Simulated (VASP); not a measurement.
These are rev-vdW-DF2, VASP's PBE PAW potentials (set 64) (plane waves; VASP) values and carry that method's errors.

Input for VASP

### KPOINTS
```
k-points along high-symmetry lines
10
Line-mode
Reciprocal
  0.000000   0.000000   0.000000 ! GAMMA
 -0.000000   0.500000   0.000000 ! M

 -0.000000   0.500000   0.000000 ! M
 -0.333333   0.666667   0.000000 ! K

 -0.333333   0.666667   0.000000 ! K
  0.000000   0.000000   0.000000 ! GAMMA

  0.000000   0.000000   0.000000 ! GAMMA
  0.000000   0.000000   0.500000 ! A

  0.000000   0.000000   0.500000 ! A
 -0.000000   0.500000   0.500000 ! L

 -0.000000   0.500000   0.500000 ! L
 -0.333333   0.666667   0.500000 ! H

 -0.333333   0.666667   0.500000 ! H
  0.000000   0.000000   0.500000 ! A

 -0.000000   0.500000   0.500000 ! L
 -0.000000   0.500000   0.000000 ! M

 -0.333333   0.666667   0.500000 ! H
 -0.333333   0.666667   0.000000 ! K
```

**POSCAR**
```
Lu
10.8099370
  0.1606020551  -0.2781709270   0.0000000000
  0.1606020551   0.2781709270   0.0000000000
  0.0000000000   0.0000000000   0.5000000189
Lu
2
direct
  0.3333330000   0.6666670000   0.2500000000
  0.6666670000   0.3333330000   0.7500000000
```

INCAR:
```
ICHARG=11
LASPH=.TRUE.   # aspherical one-centre terms
LWAVE=.FALSE.
ZAB_VDW=-1.8867
GGA=MK
LCHARG=.FALSE.
PARAM1=0.1234568
LREAL=.FALSE.   # projection in real space or not
ENCUT=520
LORBIT=11   # lm-projected
ISMEAR=0
LMAXMIX=6   # l cut-off of mixed one-centre charges
PREC=Accurate
SIGMA=0.05   # width (eV)
LUSE_VDW=.TRUE.
NELM=100   # most electronic steps
EDIFF=1E-7   # SCF stop (eV)
PARAM2=0.7114
ALGO=Normal   # blocked Davidson
SYSTEM=Lu
AGGAC=0.0
```

POTCAR, in this order: Lu_3 (PBE.64 set). Program: vasp_std. Read from the step before: CHGCAR.

The run wrote:

File OSZICAR:
```
       N       E                     dE             d eps       ncg     rms          rms(c)
DAV:   1     0.501707452940E+02    0.50171E+02   -0.87916E+03  4102   0.151E+03
DAV:   2    -0.224237376053E+01   -0.52413E+02   -0.50816E+02  4007   0.722E+02
DAV:   3    -0.462311642265E+01   -0.23807E+01   -0.22205E+01  4184   0.664E+01
DAV:   4    -0.470981184356E+01   -0.86695E-01   -0.84583E-01  4319   0.931E+00
DAV:   5    -0.471206238420E+01   -0.22505E-02   -0.21738E-02  3999   0.159E+00
DAV:   6    -0.471220108188E+01   -0.13870E-03   -0.13759E-03  3963   0.348E-01
DAV:   7    -0.471220744475E+01   -0.63629E-05   -0.63610E-05  3922   0.703E-02
DAV:   8    -0.471220790143E+01   -0.45668E-06   -0.45623E-06  3180   0.161E-02
DAV:   9    -0.471220793146E+01   -0.30025E-07   -0.30262E-07  2630   0.514E-03
   1 F= -.47122079E+01 E0= -.47103007E+01  d E =-.381446E-02
```

### OUTCAR
```
 val. band max:        2.9665391775   @ k =   0.0000   0.3333   0.0000

 cond. band min:       2.9716556038   @ k =  -0.2593   0.5185   0.5000



 k-point     1 :       0.0000    0.0000    0.0000
  band No.  band energies     occupation
      1     -24.1192      2.00000
      2     -23.6379      2.00000
      3     -23.6379      2.00000
      4     -23.5415      2.00000
      5     -23.5415      2.00000
      6     -23.5002      2.00000
      7      -3.2551      2.00000
      8       0.4122      2.00000
      9       3.7517      0.00000
     10       5.0683      0.00000
     11       5.0692      0.00000
     12       5.5538      0.00000
     13       5.8484      0.00000

 k-point     2 :       0.0000    0.0556    0.0000
  band No.  band energies     occupation
      1     -24.1136      2.00000
      2     -23.6490      2.00000
      3     -23.6418      2.00000
      4     -23.5534      2.00000
      5     -23.5429      2.00000
      6     -23.5030      2.00000
      7      -3.1781      2.00000
      8       0.4900      2.00000
      9       3.6854      0.00000
     10       4.8364      0.00000
     11       5.1434      0.00000
     12       5.7558      0.00000
     13       5.8172      0.00000

 k-point     3 :       0.0000    0.1111    0.0000
  band No.  band energies     occupation
      1     -24.0971      2.00000
      2     -23.6808      2.00000
      3     -23.6528      2.00000
      4     -23.5870      2.00000
      5     -23.5471      2.00000
      6     -23.5113      2.00000
      7      -2.9512      2.00000
      8       0.7151      2.00000
      9       3.5008      0.00000
     10       4.4144      0.00000
     11       5.3581      0.00000
     12       5.4595      0.00000
     13       6.0015      0.00000

 k-point     4 :       0.0000    0.1667    0.0000
  band No.  band energies     occupation
      1     -24.0707      2.00000
      2     -23.7297      2.00000
      3     -23.6692      2.00000
      4     -23.6375      2.00000
...
```

The density is held fixed in this step, so its total energy and stress have no physical meaning.

The crystal is Lu in the hcp structure. It was relaxed first. It is a metal: the "val. band max" and "cond. band min" lines only mark levels on either side of a Fermi level set from the points on this path, not a band gap. The Lu_3 potential keeps the 4f electrons in the core, so the 4f bands are missing here.
